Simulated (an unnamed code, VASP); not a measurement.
# SnGe: VASP beside the unnamed code, part 2 of 2

Aim: how closely do two programs agree when they are given the same cell, functional and k mesh? The cell is generated by rule, not measured, and may not be a known phase. The cell is taken from a series of runs on this material, whose earlier steps may have relaxed, scaled, displaced or heated it; both programs get it as it stands.

VASP 6.6.1 and the unnamed code.

So far: The structure; VASP: relaxation of cell and atoms, LDA, pair 1; the unnamed code: relaxation of cell and atoms, LDA, pair 1; Side by side.

## Step 5: unnamed code: relaxation of cell and atoms, LDA, pair 2

Level of this step: the unnamed code beside VASP: Kohn-Sham DFT, plane waves, LDA (unnamed code).

The relaxed volume is the usual yardstick between codes: in a stiff, nearly cubic crystal its relative difference is about their pressure difference at one cell divided by the bulk modulus. This pair takes another cell of the material, with 8 atoms against 4 for the pair before.

The cell is taken from a series of runs on this material, whose earlier steps may have relaxed, scaled, displaced or heated it; both programs get it as it stands.

Input file input.yaml:

```yaml
crystal:
  lattice:
    - [4.255005935, 0.0, 0.0]
    - [0.0, 4.2911718429, 0.0]
    - [0.0, 0.0, 12.2015450057]
  atoms:
    - { symbol: Ge, position: [0.0, 0.0, 0.0252341536] }
    - { symbol: Ge, position: [0.5, 0.0, 0.1338368726] }
    - { symbol: Ge, position: [0.5, 0.5, 0.2411631274] }
    - { symbol: Ge, position: [0.0, 0.5, 0.3497658464] }
    - { symbol: Sn, position: [0.0, 0.0, 0.4737446196] }
    - { symbol: Sn, position: [0.5, 0.0, 0.6174504068] }
    - { symbol: Sn, position: [0.5, 0.5, 0.7575495932] }
    - { symbol: Sn, position: [0.0, 0.5, 0.9012553804] }
kpoints:
  mp_grid: { grid: [8, 8, 3] }
hamiltonian:
  xc: lda
  pseudopotentials: { kind: paw, paw: { folder: soft_1 }, xc_functional: pbe }
scf:
  occupations: { method: gaussian, width: 0.02 }
output:
  forces: true
  stress: true
  eigenvalues: true
relax:
  adjacent_minimum: "off"
  f_tol: 0.001
  max_steps: 60
  cell: { stress_tol: 0.01 }
```

The run is started by

```bash
> dft run input.yaml --threads 8 --pin off --max-ram 20480MiB --backend cpu --events-out ev --progress --plain --runs-dir out
```

Numbers of over 12 decimals in the logs are rounded to 6 here.

Output:

```text
[...]
Crystal: 8 atoms, lattice volume = 222.788 Å³
Basis set: ecut = 420 eV, 4321 PW (Γ)
Bands: 68, of which v1, the nominal top of the filled ones, is band 56 counted from 1 (55 counted from 0)
Symmetry: 8 space group operations
[...]
k-points: 50 of 192
[...]
- [4.255054, 0.0, 0.0]
    - [0.0, 4.290794, 0.0]
    - [0.0, 0.0, 12.202511]
  atoms:
    - { symbol: Ge, position: [0.0, 0, 0.025205] }
    - { symbol: Ge, position: [0.5, 0, 0.133819] }
    - { symbol: Ge, position: [0.5, 0.5, 0.241181] }
    - { symbol: Ge, position: [0.0, 0.5, 0.349795] }
    - { symbol: Sn, position: [0.0, 0, 0.473758] }
    - { symbol: Sn, position: [0.5, 0, 0.617444] }
    - { symbol: Sn, position: [0.5, 0.5, 0.757556] }
    - { symbol: Sn, position: [0.0, 0.5, 0.901242] }
[key lines of the parts left out:]
SCF converged after 6 iterations
Free energy (F): -40380.639451 eV
Fermi energy:    8.010404 eV
P = ⅓ Tr σ = 0.0004 GPa (0.004 kbar)
```

Run time: 26 s. Hardware: 8 threads of Arm Neoverse V1, shared host; peak memory 1.2 GiB.

## Step 6: VASP: relaxation of cell and atoms, LDA, pair 2

The same cell, functional (in two slightly different forms), mesh and smearing now go to VASP, with its own data sets.

Input file INCAR:

```
SYSTEM = SnGe
PREC = Accurate
ENCUT = 500
EDIFF = 1E-07
NELM = 120
ISMEAR = 0
SIGMA = 0.02
LREAL = .FALSE.
ALGO = Normal
GGA = CA
NBANDS = 69
LORBIT = 11
LWAVE = .FALSE.
LCHARG = .FALSE.
ISIF = 3
IBRION = 2
NSW = 80
EDIFFG = -0.005
LASPH = .TRUE.
GGA_COMPAT = .FALSE.
NELMIN = 4
KPAR = 2
```

Input file POSCAR:

```
SnGe
1.0
    4.2550060000      0.0000000000      0.0000000000
    0.0000000000      4.2911720000      0.0000000000
    0.0000000000      0.0000000000     12.2015450000
Ge Sn
4 4
Direct
    0.0000000000      0.0000000000      0.0252341814
    0.5000000000      0.0000000000      0.1338369034
    0.5000000000      0.5000000000      0.2411631478
    0.0000000000      0.5000000000      0.3497658698
    0.0000000000      0.0000000000      0.4737445955
    0.5000000000      0.0000000000      0.6174504130
    0.5000000000      0.5000000000      0.7575495562
    0.0000000000      0.5000000000      0.9012553738
```

Input file KPOINTS:

```
Automatic mesh
0
Gamma
8 8 3
0 0 0
```

PAW data sets: Ge_d and Sn_d (LDA family, release 64).

The run is started by

```bash
> mpirun -np 2 vasp_std
```

Output:

```text
[banner, memory and clock lines left out]
running    2 mpi-ranks, on    1 nodes
[...]
LDA part: xc-table for (Slater(with rela. corr.)+CA(PZ))
 , standard interpolation
 POSCAR, INCAR and KPOINTS ok, starting setup
[...]
entering main loop
       N       E                     dE             d eps       ncg     rms          rms(c)
DAV:   1     0.134116570295E+04    0.13412E+04   -0.51127E+04  8039   0.342E+03
DAV:   2     0.275213285240E+03   -0.10660E+04   -0.10261E+04  6900   0.963E+02
DAV:   3    -0.102788890917E+02   -0.28549E+03   -0.27664E+03  7089   0.283E+02
DAV:   4    -0.377466024375E+02   -0.27468E+02   -0.26903E+02  7955   0.970E+01
[...]
DAV:  13    -0.381021280826E+02   -0.67343E-06   -0.84693E-06  8363   0.230E-02    0.135E-03
DAV:  14    -0.381021281638E+02   -0.81196E-07   -0.11908E-06  6347   0.206E-02    0.702E-04
DAV:  15    -0.381021282316E+02   -0.67714E-07   -0.70927E-07  5947   0.647E-03
   1 F= -.38102128E+02 E0= -.38101974E+02  d E =-.381021E+02
[...]
DAV:   3    -0.381021644878E+02    0.16720E-03   -0.42734E-04  8655   0.182E-01    0.174E-02
DAV:   4    -0.381021543068E+02    0.10181E-04   -0.39846E-05  8135   0.552E-02    0.712E-03
DAV:   5    -0.381021534301E+02    0.87669E-06   -0.28990E-06  9479   0.150E-02    0.328E-03
DAV:   6    -0.381021534292E+02    0.96043E-09   -0.19505E-07  4779   0.747E-03
   2 F= -.38102153E+02 E0= -.38102000E+02  d E =-.251976E-04
 trial-energy change:   -0.000025  1 .order   -0.000004   -0.000038    0.000030
 step:   0.8268(harm=  0.5571)  dis= 0.00012  next Energy=   -38.102156 (dE=-0.277E-04)
[...]
N       E                     dE             d eps       ncg     rms          rms(c)
DAV:   1    -0.381021710705E+02   -0.17640E-04   -0.43293E-04  8984   0.204E-01    0.277E-02
DAV:   2    -0.381021528298E+02    0.18241E-04   -0.35231E-05  8557   0.586E-02    0.131E-02
DAV:   3    -0.381021478291E+02    0.50007E-05   -0.12836E-05  8663   0.330E-02    0.304E-03
DAV:   4    -0.381021475246E+02    0.30441E-06   -0.11043E-06  7778   0.147E-02    0.117E-03
DAV:   5    -0.381021474984E+02    0.26266E-07   -0.13455E-07  4339   0.784E-03
   3 F= -.38102147E+02 E0= -.38101994E+02  d E =-.192668E-04
[...]
reached required accuracy - stopping structural energy minimisation
```

Parts of OUTCAR (step 6):

```text
  Total       -0.0060727     -0.0070712     -0.0000149      0.0000000      0.0000000      0.0000000
  in kB       -0.0436432     -0.0508194     -0.0001069      0.0000000      0.0000000      0.0000000
  external PRESSURE =      -0.0315232 kB  Pullay stress =       0.0000000 kB

 POSITION                                       TOTAL-FORCE (eV/Angst)
 -----------------------------------------------------------------------------------
      0.00000      0.00000      0.30786         0.000000      0.000000     -0.002413
      2.12803      0.00000      1.63343         0.000000      0.000000     -0.001278
      2.12803      2.14592      2.94332         0.000000      0.000000      0.001278
      0.00000      2.14592      4.26889         0.000000      0.000000      0.002413
      0.00000      0.00000      5.78184         0.000000      0.000000      0.000707
      2.12803      0.00000      7.53571         0.000000      0.000000     -0.001980
      2.12803      2.14592      9.24569         0.000000      0.000000      0.001980
      0.00000      2.14592     10.99957         0.000000      0.000000     -0.000707
 -----------------------------------------------------------------------------------
    total drift:                                0.000000      0.000000      0.001262

  FREE ENERGIE OF THE ION-ELECTRON SYSTEM (eV)
  ---------------------------------------------------
  free  energy   TOTEN  =       -38.1021474984 eV

  energy  without entropy=      -38.1018404648  energy(sigma->0) =      -38.10199398

[... 1 part as in an earlier step ...]

[... 3 further parts left out ...]
[key lines of the parts left out:]
E-fermi :   5.2388
```

## Step 7: Comparison

Compared:

```csv
quantity,unnamed code,VASP,difference
volume (Å³),222.79,222.93,-0.07 %
"edge a after relaxation, in the typed setting (Å)",4.255,4.256,-0.02 %
"edge b after relaxation, in the typed setting (Å)",4.291,4.292,-0.02 %
"edge c after relaxation, in the typed setting (Å)",12.203,12.205,-0.02 %
```

## Step 8: VASP: relaxation of cell and atoms, LDA, pair 3

The relaxed volume is the usual yardstick between codes: in a stiff, nearly cubic crystal its relative difference is about their pressure difference at one cell divided by the bulk modulus. This pair takes another cell of the material, with 12 atoms against 8 for the pair before.

Changes to INCAR since step 6:

```diff
@@ -10,3 +10,3 @@
 GGA = CA
-NBANDS = 69
+NBANDS = 104
 LORBIT = 11
```

Input file POSCAR:

```
SnGe
1.0
    4.2516790000      0.0000000000      0.0000000000
    0.0000000000      4.2939200000      0.0000000000
    0.0000000000      0.0000000000     18.2879810000
Ge Sn
6 6
Direct
    0.0000000000      0.0000000000      0.0284584723
    0.4999998824      0.0000000000      0.1008795886
    0.4999998824      0.5000000000      0.1721860385
    0.0000000000      0.5000000000      0.2444806236
    0.0000000000      0.0000000000      0.3157871282
    0.4999998824      0.0000000000      0.3882081898
    0.4999998824      0.5000000000      0.4707654716
    0.0000000000      0.5000000000      0.5667864047
    0.0000000000      0.0000000000      0.6603068431
    0.4999998824      0.0000000000      0.7563598191
    0.4999998824      0.5000000000      0.8498802574
    0.0000000000      0.5000000000      0.9459011905
```

Input file KPOINTS:

```
Automatic mesh
0
Gamma
8 8 2
0 0 0
```

The run is started by

```bash
> mpirun -np 2 vasp_std
```

Output:

```text
[banner, memory and clock lines left out]
running    2 mpi-ranks, on    1 nodes
[...]
LDA part: xc-table for (Slater(with rela. corr.)+CA(PZ))
 , standard interpolation
 POSCAR, INCAR and KPOINTS ok, starting setup
[...]
entering main loop
       N       E                     dE             d eps       ncg     rms          rms(c)
DAV:   1     0.223665818071E+04    0.22367E+04   -0.73519E+04 12488   0.340E+03
DAV:   2     0.511048846302E+03   -0.17256E+04   -0.16530E+04 10400   0.103E+03
DAV:   3     0.361784605439E+01   -0.50743E+03   -0.49080E+03 10552   0.301E+02
DAV:   4    -0.554889367457E+02   -0.59107E+02   -0.57830E+02 11920   0.112E+02
[...]
DAV:  15    -0.571394048319E+02   -0.12085E-06   -0.30767E-06 14560   0.220E-02    0.859E-04
DAV:  16    -0.571394051028E+02   -0.27092E-06   -0.27876E-06 10160   0.124E-02    0.708E-04
DAV:  17    -0.571394050928E+02    0.99681E-08   -0.15884E-07  7504   0.113E-02
   1 F= -.57139405E+02 E0= -.57139292E+02  d E =-.571394E+02
[...]
DAV:   5    -0.571394338213E+02    0.28658E-05   -0.11544E-05 11816   0.495E-02    0.383E-03
DAV:   6    -0.571394338387E+02   -0.17324E-07   -0.20127E-06 13200   0.255E-02    0.219E-03
DAV:   7    -0.571394338972E+02   -0.58546E-07   -0.62832E-07 10296   0.487E-03
   2 F= -.57139434E+02 E0= -.57139323E+02  d E =-.288044E-04
 trial-energy change:   -0.000029  1 .order   -0.000003   -0.000059    0.000052
 step:   0.7728(harm=  0.5295)  dis= 0.00011  next Energy=   -57.139440 (dE=-0.344E-04)
[...]
N       E                     dE             d eps       ncg     rms          rms(c)
DAV:   1    -0.571394990614E+02   -0.65223E-04   -0.11716E-03 13328   0.275E-01    0.455E-02
DAV:   2    -0.571394490281E+02    0.50033E-04   -0.92445E-05 12936   0.763E-02    0.216E-02
DAV:   3    -0.571394352951E+02    0.13733E-04   -0.34893E-05 13288   0.432E-02    0.484E-03
DAV:   4    -0.571394345479E+02    0.74726E-06   -0.26647E-06 12880   0.157E-02    0.244E-03
DAV:   5    -0.571394344002E+02    0.14761E-06   -0.62868E-07 11208   0.104E-02    0.870E-04
DAV:   6    -0.571394343987E+02    0.15825E-08   -0.93155E-08  5984   0.546E-03
   3 F= -.57139434E+02 E0= -.57139323E+02  d E =-.293059E-04
[...]
reached required accuracy - stopping structural energy minimisation
```

From OUTCAR (step 8):

```text
  Total       -0.0122693     -0.0006577     -0.0075423      0.0000000      0.0000000      0.0000000
  in kB       -0.0588401     -0.0031539     -0.0361706      0.0000000      0.0000000      0.0000000
  external PRESSURE =      -0.0327215 kB  Pullay stress =       0.0000000 kB

 POSITION                                       TOTAL-FORCE (eV/Angst)
 -----------------------------------------------------------------------------------
      0.00000      0.00000      0.52048         0.000000      0.000000     -0.002357
      2.12623      0.00000      1.84532         0.000000      0.000000      0.000692
      2.12623      2.14748      3.14950         0.000000      0.000000     -0.001876
      0.00000      2.14748      4.47212         0.000000      0.000000      0.001876
      0.00000      0.00000      5.77630         0.000000      0.000000     -0.000692
      2.12623      0.00000      7.10113         0.000000      0.000000      0.002357
      2.12623      2.14748      8.61114         0.000000      0.000000     -0.000532
      0.00000      2.14748     10.36764         0.000000      0.000000      0.001498
      0.00000      0.00000     12.07824         0.000000      0.000000     -0.000579
      2.12623      0.00000     13.83525         0.000000      0.000000      0.000579
      2.12623      2.14748     15.54586         0.000000      0.000000     -0.001498
      0.00000      2.14748     17.30236         0.000000      0.000000      0.000532
 -----------------------------------------------------------------------------------
    total drift:                                0.001635      0.000000     -0.001328

  FREE ENERGIE OF THE ION-ELECTRON SYSTEM (eV)
  ---------------------------------------------------
  free  energy   TOTEN  =       -57.1394343987 eV

  energy  without entropy=      -57.1392112874  energy(sigma->0) =      -57.13932284

[... 1 part as in an earlier step ...]

[... 3 further parts left out ...]
[key lines of the parts left out:]
E-fermi :   5.3231
```

## Step 9: unnamed code: relaxation of cell and atoms, LDA, pair 3

The same cell, functional (in two slightly different forms), mesh and smearing now go to the unnamed code, which takes its cutoff from its data sets.

The cell is taken from a series of runs on this material, whose earlier steps may have relaxed, scaled, displaced or heated it; both programs get it as it stands.

input.yaml, the sections that differ from step 5:

```yaml
crystal:
  lattice:
    - [4.2516788879, 0.0, 0.0]
    - [0.0, 4.2939196046, 0.0]
    - [0.0, 0.0, 18.2879809409]
  atoms:
    - { symbol: Ge, position: [0.0, 0.0, 0.0284584501] }
    - { symbol: Ge, position: [0.5, 0.0, 0.100879562] }
    - { symbol: Ge, position: [0.5, 0.5, 0.1721860433] }
    - { symbol: Ge, position: [0.0, 0.5, 0.2444806234] }
    - { symbol: Ge, position: [0.0, 0.0, 0.3157871046] }
    - { symbol: Ge, position: [0.5, 0.0, 0.3882082165] }
    - { symbol: Sn, position: [0.5, 0.5, 0.4707654926] }
    - { symbol: Sn, position: [0.0, 0.5, 0.5667863838] }
    - { symbol: Sn, position: [0.0, 0.0, 0.6603068348] }
    - { symbol: Sn, position: [0.5, 0.0, 0.7563598319] }
    - { symbol: Sn, position: [0.5, 0.5, 0.8498802828] }
    - { symbol: Sn, position: [0.0, 0.5, 0.945901174] }
kpoints:
  mp_grid: { grid: [8, 8, 2] }
# hamiltonian, scf, output, relax: as in step 5
```

The run is started by

```bash
> dft run input.yaml --threads 8 --pin off --max-ram 20480MiB --backend cpu --events-out ev --progress --plain --runs-dir out
```

Output:

```text
[...]
Crystal: 12 atoms, lattice volume = 333.872 Å³
Basis set: ecut = 420 eV, 6497 PW (Γ)
Bands: 101, of which v1, the nominal top of the filled ones, is band 84 counted from 1 (83 counted from 0)
Symmetry: 8 space group operations
[...]
k-points: 50 of 128
[...]
- { symbol: Ge, position: [0.0, 0.5, 0.244481] }
    - { symbol: Ge, position: [0.0, 0.0, 0.315787] }
    - { symbol: Ge, position: [0.5, 0.0, 0.388208] }
    - { symbol: Sn, position: [0.5, 0.5, 0.470765] }
    - { symbol: Sn, position: [0.0, 0.5, 0.566786] }
    - { symbol: Sn, position: [0.0, 0.0, 0.660307] }
    - { symbol: Sn, position: [0.5, 0.0, 0.756360] }
    - { symbol: Sn, position: [0.5, 0.5, 0.849880] }
    - { symbol: Sn, position: [0.0, 0.5, 0.945901] }
[key lines of the parts left out:]
SCF converged after 6 iterations
Free energy (F): -60570.945826 eV
Fermi energy:    8.081754 eV
P = ⅓ Tr σ = 0.0013 GPa (0.013 kbar)
```

Elapsed: 43 s, on 8 threads of Arm Neoverse V1, shared host; peak memory 2.2 GiB.

## Step 10: Side by side

The two programs side by side:

| quantity | unnamed code | VASP | difference |
| --- | --- | --- | --- |
| volume (Å³) | 333.87 | 334.08 | -0.06 % |
| edge a after relaxation, in the typed setting (Å) | 4.252 | 4.253 | -0.02 % |
| edge b after relaxation, in the typed setting (Å) | 4.294 | 4.295 | -0.03 % |
| edge c after relaxation, in the typed setting (Å) | 18.288 | 18.292 | -0.02 % |

## Step 11: Outcome

| Quantity | Value |
| --- | --- |
| difference in volume (relaxation of cell and atoms, LDA, pair 1) | -0.066 % |
| difference in volume (relaxation of cell and atoms, LDA, pair 2) | -0.066 % |
| difference in volume (relaxation of cell and atoms, LDA, pair 3) | -0.064 % |

The difference in volume is -0.066 % (relaxation of cell and atoms, LDA, pair 1), within the 1.2 % picked in this series as the mark of a large difference, as far as the stopping tolerances let one tell. Such differences can come from data sets, numerical settings and the points named under the comparisons, not from the functional's error against experiment.

[Lines on the potential files, build, host, timing and source positions are cut from VASP's logs without a mark.]

[Logs are printed without paths, hosts, clocks, repeated set-up lines and the standing remarks that a program may print on its own settings, such as how far it seeks lower states.]

[Hosts, paths, dates, database ids (printed as entryN), source tags and the programs' standing remarks are cut or masked in the printed files.]

[VASP runs that did not converge can be left out without a line of their own.]
